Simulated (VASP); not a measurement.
Calculation: PBEsol GGA, VASP's PBE PAW potentials (set 64) (plane waves; VASP).

The input files of a VASP run:

KPOINTS:
```
Automatic mesh
0
Gamma
10 10 10
0 0 0
```

**INCAR**
```
EDIFF = 1E-7
LMAXMIX = 4
SIGMA = 0.01   ! width (eV)
LREAL = F
ENCUT = 400
SYSTEM = PbSe
ALGO = Normal
PREC = Accurate
LWAVE = F
GGA = PS
ISMEAR = 0
NELM = 100   ! most electronic steps
LASPH = T   ! aspherical one-centre terms
NBANDS = 42
NEDOS = 1001
LOPTICS = T
CSHIFT = 0.1
LCHARG = F
```

POSCAR:
```
PbSe
1
   -0.0000000000     3.0499386914     3.0499386914
    3.0499386914     0.0000000000     3.0499386914
    3.0499386914     3.0499386914     0.0000000000
Pb Se
1 1
Direct
  0.0000000000   0.0000000000   0.0000000000
  0.5000000000   0.5000000000   0.5000000000
```

POTCAR, in this order: Pb_d Se (PBE.64 set). Program: vasp_std.

The run wrote:

OUTCAR:
```
 ion  position               nearest neighbor table
   1  0.000  0.000  0.000-   2 3.05   2 3.05   2 3.05   2 3.05   2 3.05   2 3.05
   2  0.500  0.500  0.500-   1 3.05   1 3.05   1 3.05   1 3.05   1 3.05   1 3.05
  LATTYP: Found a face centered cubic cell.
 ALAT       =     6.0998773828
 Subroutine PRICEL returns:
 Original cell was already a primitive cell.
 Subroutine GETGRP returns: Found 48 space group operations
The static configuration has the point symmetry O_h .
The dynamic configuration has the point symmetry O_h .
 Subroutine INISYM returns: Found 48 space group operations
 Subroutine IBZKPT returns following result:
 Found     47 irreducible k-points:

 Following reciprocal coordinates:
            Coordinates               Weight
  0.000000  0.000000  0.000000      1.000000
  0.100000  0.000000  0.000000      8.000000
  0.200000  0.000000  0.000000      8.000000
  0.300000  0.000000  0.000000      8.000000
  0.400000  0.000000  0.000000      8.000000
  0.500000  0.000000  0.000000      4.000000
  0.100000  0.100000  0.000000      6.000000
  0.200000  0.100000  0.000000     24.000000
  0.300000  0.100000  0.000000     24.000000
  0.400000  0.100000  0.000000     24.000000
  0.500000  0.100000  0.000000     24.000000
 -0.400000  0.100000  0.000000     24.000000
 -0.300000  0.100000  0.000000     24.000000
 -0.200000  0.100000  0.000000     24.000000
 -0.100000  0.100000  0.000000     12.000000
  0.200000  0.200000  0.000000      6.000000
  0.300000  0.200000  0.000000     24.000000
  0.400000  0.200000  0.000000     24.000000
  0.500000  0.200000  0.000000     24.000000
 -0.400000  0.200000  0.000000     24.000000
 -0.300000  0.200000  0.000000     24.000000
 -0.200000  0.200000  0.000000     12.000000
  0.300000  0.300000  0.000000      6.000000
  0.400000  0.300000  0.000000     24.000000
...
```

File OSZICAR:
```
       N       E                     dE             d eps       ncg     rms          rms(c)
DAV:   1     0.173712374258E+03    0.17371E+03   -0.59158E+03  4198   0.399E+02
DAV:   2     0.932454759418E+01   -0.16439E+03   -0.14794E+03  4230   0.159E+02
DAV:   3    -0.870520491623E+01   -0.18030E+02   -0.17710E+02  4774   0.496E+01
DAV:   4    -0.916876763337E+01   -0.46356E+00   -0.46303E+00  4878   0.783E+00
DAV:   5    -0.917632040752E+01   -0.75528E-02   -0.75513E-02  4984   0.104E+00    0.269E+00
DAV:   6    -0.892537342393E+01    0.25095E+00   -0.37371E-01  6370   0.233E+00    0.159E+00
DAV:   7    -0.891566135054E+01    0.97121E-02   -0.44886E-02  5684   0.562E-01    0.765E-01
DAV:   8    -0.891603368386E+01   -0.37233E-03   -0.43725E-03  4796   0.318E-01    0.709E-02
DAV:   9    -0.891610952433E+01   -0.75840E-04   -0.29475E-04  5848   0.721E-02    0.621E-02
DAV:  10    -0.891610697392E+01    0.25504E-05   -0.38914E-05  4684   0.170E-02    0.107E-02
DAV:  11    -0.891610868449E+01   -0.17106E-05   -0.85058E-06  5518   0.147E-02    0.406E-03
DAV:  12    -0.891610859106E+01    0.93430E-07   -0.84718E-07  4568   0.245E-03
   1 F= -.89161086E+01 E0= -.89161086E+01  d E =-.219388E-26
 imaginary and real dielectric function
```

File OUTCAR:
```
------------------------ aborting loop because EDIFF is reached ----------------------------------------
  FORCE on cell =-STRESS in cart. coord.  units (eV):
  Direction    XX          YY          ZZ          XY          YZ          ZX
  --------------------------------------------------------------------------------------
  Total        0.0229296      0.0229296      0.0229296      0.0000000     -0.0000000     -0.0000000
  in kB        0.6474476      0.6474476      0.6474476      0.0000000     -0.0000000     -0.0000000
  external PRESSURE =       0.6474476 kB  Pullay stress =       0.0000000 kB
  volume of cell :       56.74
      direct lattice vectors                 reciprocal lattice vectors
     0.000000000  3.049938691  3.049938691    -0.163937722  0.163937722  0.163937722
     3.049938691  0.000000000  3.049938691     0.163937722 -0.163937722  0.163937722
     3.049938691  3.049938691  0.000000000     0.163937722  0.163937722 -0.163937722
  FREE ENERGIE OF THE ION-ELECTRON SYSTEM (eV)
  ---------------------------------------------------
  free  energy   TOTEN  =        -8.9161085911 eV

  energy  without entropy=       -8.9161085911  energy(sigma->0) =       -8.91610859

 plasma frequency squared (from intraband transitions) (eV^2)
  --------------------------------------------------------------------------------------
       0.000       0.000       0.000
       0.000       0.000       0.000
      -0.000       0.000       0.000

 plasma frequency squared (from interband transitions, int dw w eps(2)(w)) (eV^2)
  --------------------------------------------------------------------------------------
     414.259       0.000       0.000      -0.000       0.000       0.000
       0.000       0.000     414.259       0.000       0.000       0.000
       0.000      -0.000       0.000      -0.000     414.259       0.000
```
(Selected blocks of OUTCAR.)

### OUTCAR
```
 val. band max:        5.0509207538   @ k =   0.5000   0.0000   0.0000

 cond. band min:       5.2173299657   @ k =   0.5000   0.0000   0.0000


 Fermi energy:         5.1461364755

 k-point     1 :       0.0000    0.0000    0.0000
  band No.  band energies     occupation
      1     -11.7219      2.00000
      2     -11.7219      2.00000
      3     -11.7219      2.00000
      4     -11.7208      2.00000
      5     -11.7208      2.00000
      6      -8.6543      2.00000
      7      -1.2728      2.00000
      8       3.1241      2.00000
      9       3.1241      2.00000
     10       3.1241      2.00000
     11       9.7419      0.00000
     12       9.7419      0.00000
     13       9.7419      0.00000
     14      11.4674      0.00000
     15      11.4674      0.00000
     16      11.4674      0.00000
     17      13.0110      0.00000
     18      13.3224      0.00000
     19      14.0087      0.00000
     20      14.0087      0.00000
     21      25.1222      0.00000
     22      25.1222      0.00000
     23      25.1222      0.00000
     24      26.2713      0.00000
     25      26.2713      0.00000
     26      26.2713      0.00000
     27      27.8283      0.00000
     28      27.8283      0.00000
     29      27.8283      0.00000
     30      28.9804      0.00000
     31      28.9804      0.00000
     32      32.3167      0.00000
     33      34.1912      0.00000
     34      34.1912      0.00000
     35      34.1912      0.00000
     36      35.4478      0.00000
     37      36.9933      0.00000
     38      36.9933      0.00000
     39      36.9933      0.00000
     40      37.9519      0.00000
     41      37.9519      0.00000
     42      39.5103      0.00000

 k-point     2 :       0.1000    0.0000    0.0000
  band No.  band energies     occupation
      1     -11.7236      2.00000
      2     -11.7236      2.00000
      3     -11.7216      2.00000
      4     -11.7184      2.00000
      5     -11.7184      2.00000
      6      -8.5760      2.00000
...
```

The dielectric response may not be converged in the k-mesh; for small gaps it tends to come out too large. Unless said otherwise, spin-orbit coupling is left out, though it shifts the bands of the heavy elements here.

The compound is PbSe in the rock salt structure. It was relaxed first.
